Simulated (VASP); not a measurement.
VASP runs on Hf (hcp) share one base input (PBEsol GGA, plane waves, VASP's PBE PAW potentials (set 64)) and change the settings named in each case.

**INCAR**
```
ALGO  =  Normal
EDIFF  =  1E-7
ENCUT  =  550
GGA  =  PS
ISIF  =  2
ISMEAR  =  1
LASPH  =  .True.
LCHARG  =  .False.
LMAXMIX  =  6
LREAL  =  .False.
LWAVE  =  .False.
NELM  =  100
PREC  =  Accurate
SIGMA  =  0.1
SYSTEM  =  Hf
```

**KPOINTS**
```
Automatic mesh
0
Gamma
11 11 6
0 0 0
```

**POSCAR**
```
Hf
1.0
  1.5950000000  -2.7626210000   0.0000000000
  1.5950000000   2.7626210000   0.0000000000
  0.0000000000   0.0000000000   5.0500000000
Hf
2
Cart
  1.5950000000   0.9208755084   1.2625000000
  1.5950000000  -0.9208755084   3.7875000000
```

POTCAR, in this order: Hf_pv (PBE.64 set). Program: vasp_std.

```csv
change,E (eV/atom),P (GPa),−TS (eV),electronic steps
base run,-10.4928,-3.41,-0.0025,13
"NBANDS = 11, NEDOS = 601 (not converged)",-10.4881,-3.70,0.0001,100
"NBANDS = 12, NEDOS = 601",-10.4928,-3.41,-0.0025,13
"NBANDS = 14, NEDOS = 601",-10.4928,-3.41,-0.0025,13
"NBANDS = 18, NEDOS = 601",-10.4928,-3.41,-0.0025,13
"NBANDS = 26, NEDOS = 601",-10.4928,-3.41,-0.0025,13
"NBANDS = 42, NEDOS = 601",-10.4928,-3.41,-0.0025,13
"NBANDS = 74, NEDOS = 601",-10.4928,-3.41,-0.0025,13
"NBANDS = 138, NEDOS = 601",-10.4928,-3.41,-0.0025,12
```

With 11 bands the run stopped unconverged at its limit of 100 electronic steps, so that row is no valid result. From 12 bands on, energy and pressure match the base run to the digits shown.

 

The compound is Hf in the hcp structure. The cell was not relaxed at this level.
